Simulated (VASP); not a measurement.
## Sr3Ta2RhO9: single point with PBE

Sr3Ta2RhO9:

```xyz
15
Lattice="5.7663 -0.5699 0.1332 0.9731 6.0781 0.1665 -1.9652 -0.5934 5.4800" Properties=species:S:1:pos:R:3 pbc="T T T"
Sr    2.8586    1.6801    1.8968
Sr    3.2923    0.3190    5.2628
Sr    0.2183    1.2548    4.1707
Rh    2.2118    4.5387    4.3495
Ta    4.8544    3.8203    4.4446
Ta    0.8927    4.9074    1.9401
O     5.3703    0.0980    2.2023
O     6.0355    5.2227    0.3207
O     3.6855    2.8680    3.2521
O     6.2549    2.9809    3.6365
O     1.7733   -0.4316    2.8744
O     4.0507    2.5545    0.1929
O     0.0200   -1.3336    5.7134
O     1.1450    3.1618    0.9623
O     4.6515    5.3650    3.0847
```

The cell was built by a generator and needn't be a form met in nature.

```yaml
Program: VASP 6.6.1
Task: single point
Functional: PBE
Potentials_or_basis: VASP PAW PBE potentials, release 64 (Sr_sv, Rh_pv, Ta_pv, O)
Cutoff: 520 eV
k_mesh: 3 × 3 × 3
Occupations: fermi-dirac, width 0.1 eV
Spin: no spin polarisation
```

```json
{
  "Pressure": "29.0 GPa",
  "Largest force": "13.446 eV/Å",
  "Band gap on the k mesh": "none (metal or under the smearing width)"
}
```

Forces on the atoms (eV/Å):
```
Sr  -2.178 -3.105 -2.823
Sr   3.006 13.051 -1.197
Sr   1.026  0.661  0.637
Rh  -1.356 -3.708  2.901
Ta  -1.491 -1.718 -6.151
Ta   1.931  0.028  1.284
O    2.580  2.236 -1.308
O   -4.569 -9.796  6.948
O    2.215  2.581  4.798
O    3.549 -2.245 -2.323
O   -2.706  1.674 -3.142
O   -1.845  0.981 -0.886
O   -1.753  1.341 -0.746
O   -0.256  1.818 -1.338
O    1.847 -3.800  3.345
```

Stress tensor (GPa, compression positive):
```
 30.18  -0.37 -11.71
 -0.37  32.87   5.37
-11.71   5.37  23.86
```

Levels at points of the mesh, in eV from the Fermi level:
```
           k point  band 58  band 59  band 60  band 61  band 62  band 63
(0.00, 0.00, 0.00)    -0.99    -0.81    -0.57     0.03     0.35     1.01
```

It took 6 min on 1 thread of Intel(R) Xeon(R) 6975P-C (Granite Rapids), with other jobs on the host, peak memory 0.4 GiB.

Caveat: the k mesh is coarse (spacing up to 0.38 Å⁻¹), so the values aren't converged; the pressure on the cell as given is tens of GPa; an odd number of electrons without spin polarisation forces a metal; a magnetic or distorted state may lie lower. The run has no spin-orbit coupling, so splittings on Ta are missing.
